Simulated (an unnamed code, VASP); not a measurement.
# W2O5F (WO2.55F0.45, cubic ReO3-type perovskite): VASP beside the unnamed code, part 2 of 2

Wanted: the spread between two codes on one cell, functional and k mesh. The cell is invented: As first built, before any earlier steps moved the atoms or strained the cell (in the runner's words): 2x2x2 conventional cells of the WO3 type (32 atoms: 20 O, 4 F, 8 W); O/F share their sites, the best of 600 random draws by like-pair counts in two shells; start lattice of WO3; atoms moved at random by 0.02 A. It may not be a known or stable phase. Of the first pair: The structure shown is the start of the unnamed-code relaxation below; VASP solves that cell, so the two are compared at the walk's first step.

VASP 6.6.1 and the unnamed code.

So far: The starting structure; the unnamed code: relaxation, PBE; VASP: single point, PBE, start cell, pair 1.

### 4. Comparison

Known differences besides the potentials themselves: the data sets hold 260 valence electrons in the unnamed code (on its default PAW (the set named soft_2) files) and 196 in VASP; the cutoff is 420 eV in the unnamed code and 520 eV in VASP (PREC = Accurate, projectors in real space). Total energies have different zeros and are not compared.

Forces on 8 of the 32 atoms, those with the largest forces and the largest differences (eV/Å; atoms numbered as in POSCAR):

| atom | unnamed code x, y, z | VASP x, y, z |
| --- | --- | --- |
| O6 | 2.521, -0.095, 0.003 | 2.546, -0.096, 0.003 |
| O14 | -0.246, -2.491, -0.131 | -0.244, -2.601, -0.130 |
| O15 | -2.410, 0.209, 0.066 | -2.492, 0.203, 0.065 |
| O19 | -0.077, 2.058, 0.104 | -0.075, 2.069, 0.105 |
| F24 | -0.303, 1.520, -0.039 | -0.307, 1.622, -0.036 |
| W27 | -5.816, -0.395, 1.660 | -5.816, -0.385, 1.700 |
| W29 | 1.495, 6.226, 0.412 | 1.506, 6.223, 0.423 |
| W31 | 5.980, -7.592, 0.691 | 6.013, -7.700, 0.749 |

The forces differ by 30 meV/Å r.m.s., which is 1.9 % of the r.m.s. force of 1.566 eV/Å (both taken over all components).

### 5. The unnamed code: relaxation, PBE

This run makes the geometry at which the two programs are then compared. The cell compared in this pair holds 455.77 Å³, against 441.13 Å³ for the pair before.

The structure compared here is the end of the unnamed-code relaxation.

This is the run of step 2 again, met here at its other cell.

### 6. VASP: single point, PBE, relaxed cell, pair 2

The same cell, functional, mesh and smearing now go to VASP, with its own data sets.

File INCAR:

```
SYSTEM = W2O5F
PREC = Accurate
ENCUT = 600
EDIFF = 1E-06
NELM = 120
ISMEAR = 1
SIGMA = 0.15
LREAL = Auto
ALGO = Normal
GGA = PE
NBANDS = 120
LASPH = .TRUE.
LORBIT = 11
LWAVE = .FALSE.
LCHARG = .FALSE.
ISIF = 2
GGA_COMPAT = .FALSE.
KPAR = 4
```

File POSCAR:

```
W2O5F
1.0
    7.6961420000      0.0010140000     -0.0045210000
    0.0010140000      7.6614460000      0.0003050000
   -0.0045210000      0.0003050000      7.7296280000
O F W
20 4 8
Direct
    0.0048900000      0.0020800000      0.2465600000
    0.0042600000      0.2491700000      0.0001700000
    0.2593100000      0.9939100000      0.9935700000
    0.0030600000      0.9983000000      0.7477400000
    0.0002900000      0.2516600000      0.5034200000
    0.2566700000      0.0005200000      0.4954900000
    0.9985500000      0.4982800000      0.2536200000
    0.9979900000      0.7465300000      0.0033300000
    0.9976000000      0.5025800000      0.7574100000
    0.9984900000      0.7514900000      0.5013700000
    0.2479600000      0.5012400000      0.5036500000
    0.4995600000      0.2473900000      0.9702400000
    0.7456600000      0.9995400000      0.9953700000
    0.4985500000      0.2454700000      0.5213200000
    0.7485500000      0.0014300000      0.4936500000
    0.4951100000      0.4744500000      0.2459300000
    0.7493000000      0.4926900000      0.0050800000
    0.4972900000      0.5201800000      0.7542800000
    0.4994500000      0.7517900000      0.4728300000
    0.7462200000      0.5007500000      0.5043100000
    0.2523600000      0.5039600000      0.0027200000
    0.5016900000      0.0391600000      0.2470900000
    0.5049700000      0.9544100000      0.7491100000
    0.5043300000      0.7486200000      0.0364300000
    0.0021500000      0.9945200000      0.9871200000
    0.0090300000      0.0106600000      0.4869600000
    0.9906000000      0.4952400000      0.0195300000
    0.9856100000      0.5107600000      0.5208300000
    0.5018300000      0.0100700000      0.9963900000
    0.5075800000      0.9958000000      0.4978500000
    0.5136900000      0.4866300000      0.9931100000
    0.4855600000      0.4953100000      0.4924900000
```

File KPOINTS:

```
Automatic mesh
0
Gamma
3 3 3
0 0 0
```

PAW data sets: O, F and W (PBE family, release 64).

On the command line:

```console
mpirun -np 4 vasp_std
```

Numbers of over 12 decimals in the logs are rounded to 6 here.

The program printed:

```text
[... set-up lines as in an earlier step ...]
 entering main loop
       N       E                     dE             d eps       ncg     rms          rms(c)
DAV:   1     0.156293272872E+04    0.15629E+04   -0.11142E+05  3368   0.170E+03
DAV:   2    -0.195658373469E+03   -0.17586E+04   -0.17106E+04  4368   0.423E+02
DAV:   3    -0.342731486238E+03   -0.14707E+03   -0.14547E+03  3856   0.124E+02
DAV:   4    -0.346362634116E+03   -0.36311E+01   -0.35935E+01  4200   0.209E+01
[...]
DAV:  16    -0.279585313575E+03    0.14455E-04   -0.55928E-05  4192   0.324E-02    0.286E-02
DAV:  17    -0.279585315344E+03   -0.17694E-05   -0.29690E-05  4048   0.215E-02    0.153E-02
DAV:  18    -0.279585315050E+03    0.29463E-06   -0.49301E-06  3560   0.925E-03
   1 F= -.27958532E+03 E0= -.27958419E+03  d E =-.338805E-02
```

Hardware: 4 MPI ranks of Intel Xeon 6975P-C (Granite Rapids), shared host.

Parts of OUTCAR (step 6):

```text
  Total        2.9563871      3.1094642      2.6479032      0.0419033     -0.0124886      0.0311258
  in kB       10.3927297     10.9308490      9.3083013      0.1473046     -0.0439017      0.1094182
  external PRESSURE =      10.2106267 kB  Pullay stress =       0.0000000 kB

 POSITION                                       TOTAL-FORCE (eV/Angst)
 -----------------------------------------------------------------------------------
      0.03652      0.01602      1.90580        -0.005765     -0.001800     -0.130717
      0.03304      1.90901      0.00137         0.005512     -0.075088     -0.010231
      1.99220      7.61535      7.67906        -0.122025     -0.003780      0.000248
      0.02118      7.64865      5.78004        -0.001330     -0.000380     -0.131590
      0.00021      1.92823      3.89132         0.001507      0.110510      0.007399
      1.97313      0.00440      3.82879        -0.005511     -0.003591      0.010066
      7.68434      3.81864      1.95603         0.000586      0.002122      0.225014
      7.68141      5.72051      0.02146        -0.003646     -0.001336     -0.003600
      7.67476      3.85173      5.85014         0.012214     -0.003330      0.173984
      7.68302      5.75867      3.87112         0.008147      0.128065     -0.009268
      1.90657      3.84063      3.89206        -0.151374      0.001021      0.003210
      3.84055      1.89617      7.49741        -0.018003      0.025629     -0.042456
      5.73522      7.65898      7.69077         0.114765      0.001097      0.002752
      3.83480      1.88132      4.02743         0.000827      0.035973      0.028047
[...]
-----------------------------------------------------------------------------------
    total drift:                                0.006183     -0.018855      0.008289

  FREE ENERGIE OF THE ION-ELECTRON SYSTEM (eV)
  ---------------------------------------------------
  free  energy   TOTEN  =      -279.5853150496 eV

  energy  without entropy=     -279.5819270045  energy(sigma->0) =     -279.58418570

[... 1 part as in an earlier step ...]

[... 2 further parts left out ...]
[key lines of the parts left out:]
E-fermi :   2.2223
```

The run ends at a pressure of 1.02 GPa, with forces up to 0.26 eV/Å.

### 7. Differences

What differs besides the data sets and the points named for the pairs above, as far as they apply: the data sets hold 260 valence electrons in the unnamed code (on its default PAW (the set named soft_2) files) and 196 in VASP; the cutoff is 420 eV in the unnamed code and 600 eV in VASP (PREC = Accurate, projectors in real space); the unnamed code's pressure holds a Pulay correction, VASP's none. Total energies have different zeros and are not compared.

The two programs side by side:

| quantity | unnamed code | VASP | difference |
| --- | --- | --- | --- |
| pressure (GPa) | 0.00 | 1.02 | -1.02 |

Forces on 7 of the 32 atoms, those with the largest forces and the largest differences (eV/Å; atoms numbered as in POSCAR):

| atom | unnamed code x, y, z | VASP x, y, z |
| --- | --- | --- |
| O7 | 0.000, 0.002, 0.005 | 0.001, 0.002, 0.225 |
| O9 | 0.005, 0.001, 0.014 | 0.012, -0.003, 0.174 |
| O18 | 0.002, 0.001, 0.008 | -0.001, 0.027, -0.159 |
| W27 | -0.004, -0.002, -0.010 | 0.158, 0.025, -0.158 |
| W28 | -0.004, -0.001, 0.000 | 0.111, -0.099, -0.140 |
| W29 | 0.001, -0.001, 0.002 | 0.011, -0.178, 0.014 |
| W31 | 0.000, -0.009, 0.000 | -0.177, 0.167, 0.092 |

The forces differ by 75 meV/Å r.m.s., where the r.m.s. force is 0.004 eV/Å in the unnamed code and 0.075 eV/Å in VASP: the atoms lie near their places of rest in the unnamed code, so a percentage would say little (all taken over all components).

### 8. Summary of results

| Quantity | Value |
| --- | --- |
| r.m.s. force difference (single point, PBE, start cell, pair 1) | 1.9 % of the r.m.s. force |
| r.m.s. force difference (single point, PBE, relaxed cell, pair 2) | 75 meV/Å |
| difference in pressure (single point, PBE, relaxed cell, pair 2) | -1.0 GPa |

In words: The r.m.s. force difference is 75 meV/Å (single point, PBE, relaxed cell, pair 2), beyond the 12 meV/Å picked in this series as the mark of a large difference. The data sets hold unlike numbers of valence electrons (260 in the unnamed code and 196 in VASP), so part of the differences may come from the potentials. By the marks of this series, far apart in the single point, PBE, relaxed cell, pair 2 pair: the r.m.s. force difference, 75 meV/Å and the difference in pressure, -1.0 GPa. What causes the difference of the single point, PBE, relaxed cell, pair 2 pair stays open here. How closely two codes agree says nothing of how well the functional describes the real material.

[Lines on the potential files, build, host, timing and source positions are cut from VASP's logs without a mark.]

[Logs are printed without paths, hosts, clocks, repeated set-up lines and the standing remarks that a program may print on its own settings, such as how far it seeks lower states.]

[Hosts, paths, dates, database ids (printed as entryN), source tags and the programs' standing remarks are cut or masked in the printed files.]

[VASP runs that did not converge can be left out without a line of their own.]
